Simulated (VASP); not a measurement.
These are PBEsol GGA with spin-orbit coupling, VASP's PBE PAW potentials (set 64) (plane waves; VASP) values and carry that method's errors.

VASP input:

### INCAR
```
LREAL  =  .FALSE.   ! projection in real space or not
SYSTEM  =  SrZrN2
EDIFF  =  1E-6   ! SCF stop (eV)
LMAXMIX  =  4   ! l cut-off of mixed one-centre charges
LWAVE  =  .FALSE.
ENCUT  =  520   ! plane-wave cut-off (eV)
LASPH  =  .TRUE.
NELM  =  100   ! most electronic steps
ISMEAR  =  0   ! Gaussian
LSORBIT  =  .TRUE.
SIGMA  =  0.05   ! width (eV)
LCHARG  =  .FALSE.
PREC  =  Accurate
GGA_COMPAT  =  .FALSE.
ALGO  =  Normal   ! blocked Davidson
GGA  =  PS
MAGMOM  =  0 0 0 0 0 0 0 0 0 0 0 0
```

KPOINTS:
```
Automatic mesh
0
gamma
  7 7 7
0 0 0
```

**KPOINTS_OPT**
```
k-points along high-symmetry lines
7
Line-mode
Reciprocal
  0.000000   0.000000   0.000000 ! GAMMA
  0.500000   0.500000   0.500000 ! T

  0.500000   0.500000   0.500000 ! T
  0.815271   0.184729   0.500000 ! H_2

  0.500000  -0.184729   0.184729 ! H_0
  0.500000   0.000000   0.000000 ! L

  0.500000   0.000000   0.000000 ! L
  0.000000   0.000000   0.000000 ! GAMMA

  0.000000   0.000000   0.000000 ! GAMMA
  0.342364  -0.342364   0.000000 ! S_0

  0.657636   0.000000   0.342364 ! S_2
  0.500000   0.000000   0.500000 ! F

  0.500000   0.000000   0.500000 ! F
  0.000000   0.000000   0.000000 ! GAMMA
```

**POSCAR**
```
SrZrN2
1
    1.6755827850     0.9673980550     5.8760128391
   -1.6755827850     0.9673980550     5.8760128391
    0.0000000000    -1.9347961099     5.8760128391
Sr Zr N
1 1 2
Direct
  0.0000000000   0.0000000000   0.0000000000
  0.5000000000   0.5000000000   0.5000000000
  0.7665082163   0.7665082163   0.7665082163
  0.2334917837   0.2334917837   0.2334917837
```

POTCAR, in this order: Sr_sv Zr_sv N (PBE.64 set). Program: vasp_ncl.

Output

### OUTCAR
```
 ion  position               nearest neighbor table
   1  0.000  0.000  0.000-   3 2.62   4 2.62   3 2.62   3 2.62   4 2.62   4 2.62   2 3.52   2 3.52
                             2 3.52   2 3.52   2 3.52   2 3.52
   2  0.500  0.500  0.500-   4 2.27   3 2.27   4 2.27   4 2.27   3 2.27   3 2.27   1 3.52   1 3.52
                             1 3.52   1 3.52   1 3.52   1 3.52
   3  0.767  0.767  0.767-   2 2.27   2 2.27   2 2.27   1 2.62   1 2.62   1 2.62
   4  0.233  0.233  0.233-   2 2.27   2 2.27   2 2.27   1 2.62   1 2.62   1 2.62
  LATTYP: Found a trigonal (rhomboedric) cell.
 ALAT       =     6.1863530090
 COS(alpha) =     0.8532789661
 Subroutine PRICEL returns:
 Original cell was already a primitive cell.
 Subroutine GETGRP returns: Found 12 space group operations
The static configuration has the point symmetry D_3d.
The dynamic configuration has the point symmetry D_3d.
The overall configuration has the point symmetry D_3d.
 Subroutine INISYM returns: Found 12 space group operations
 Subroutine IBZKPT returns following result:
 Found     44 irreducible k-points:

 Following reciprocal coordinates:
            Coordinates               Weight
  0.000000  0.000000  0.000000      1.000000
  0.142857 -0.000000 -0.000000      6.000000
  0.285714  0.000000 -0.000000      6.000000
...
```

OSZICAR:
```
       N       E                     dE             d eps       ncg     rms          rms(c)
DAV:   1     0.258856726352E+03    0.25886E+03   -0.17224E+04  3520   0.160E+03
DAV:   2    -0.189317919700E+02   -0.27779E+03   -0.26636E+03  4448   0.411E+02
DAV:   3    -0.395275627184E+02   -0.20596E+02   -0.20396E+02  5136   0.995E+01
DAV:   4    -0.407734571638E+02   -0.12459E+01   -0.12442E+01  5256   0.212E+01
DAV:   5    -0.408165222544E+02   -0.43065E-01   -0.43061E-01  4760   0.338E+00    0.368E+01
DAV:   6    -0.342767530246E+02    0.65398E+01   -0.41074E+01  4088   0.388E+01    0.303E+01
DAV:   7    -0.341497379055E+02    0.12702E+00   -0.42932E+00  4888   0.124E+01    0.165E+01
DAV:   8    -0.341041971338E+02    0.45541E-01   -0.45560E-01  4512   0.460E+00    0.328E+00
DAV:   9    -0.340960863074E+02    0.81108E-02   -0.54812E-02  4952   0.130E+00    0.960E-01
DAV:  10    -0.340951140348E+02    0.97227E-03   -0.82448E-03  4600   0.613E-01    0.537E-01
DAV:  11    -0.340953366894E+02   -0.22265E-03   -0.20905E-03  5024   0.358E-01    0.101E-01
DAV:  12    -0.340953499224E+02   -0.13233E-04   -0.17718E-04  4256   0.957E-02    0.384E-02
DAV:  13    -0.340953524614E+02   -0.25390E-05   -0.30603E-05  4704   0.377E-02    0.205E-02
DAV:  14    -0.340953533316E+02   -0.87026E-06   -0.19751E-06  3608   0.114E-02
   1 F= -.34095353E+02 E0= -.34095353E+02  d E =-.126393E-05  mag=    -0.0000    -0.0000     0.0000
       N       E                     dE             ncg
       N       E                     dE             ncg
```

OUTCAR:
```
------------------------ aborting loop because EDIFF is reached ----------------------------------------
  FORCE on cell =-STRESS in cart. coord.  units (eV):
  Direction    XX          YY          ZZ          XY          YZ          ZX
  --------------------------------------------------------------------------------------
  Total        0.0279810      0.0279810      0.0150089      0.0000000      0.0000000      0.0000000
  in kB        0.7844565      0.7844563      0.4207807      0.0000000      0.0000000      0.0000000
  external PRESSURE =       0.6632311 kB  Pullay stress =       0.0000000 kB
  volume of cell :       57.15
      direct lattice vectors                 reciprocal lattice vectors
     1.675582785  0.967398055  5.876012839     0.298403639  0.172283442  0.056727809
    -1.675582785  0.967398055  5.876012839    -0.298403639  0.172283442  0.056727809
     0.000000000 -1.934796110  5.876012839     0.000000000 -0.344566884  0.056727809
 POSITION                                       TOTAL-FORCE (eV/Angst)
 -----------------------------------------------------------------------------------
      0.00000      0.00000      0.00000        -0.000000      0.000000      0.000000
      0.00000      0.00000      8.81402         0.000000      0.000000      0.000000
      0.00000      0.00000     13.51204        -0.000000     -0.000000     -0.016175
      0.00000      0.00000      4.11600        -0.000000      0.000000      0.016175
 -----------------------------------------------------------------------------------
    total drift:                                0.000000      0.000000      0.000000
  FREE ENERGIE OF THE ION-ELECTRON SYSTEM (eV)
  ---------------------------------------------------
  free  energy   TOTEN  =       -34.0953533316 eV

  energy  without entropy=      -34.0953520677  energy(sigma->0) =      -34.09535270

 Ion:    1  E_soc:     -0.1774595

 Ion:    2  E_soc:     -0.1357831

 Ion:    3  E_soc:     -0.0001603

 Ion:    4  E_soc:     -0.0001603
```
(Selected blocks of OUTCAR.)

The structure comes from a computed database's SrZrN2 entry (R-3m); how it stands against other phases isn't given here. It was relaxed first.
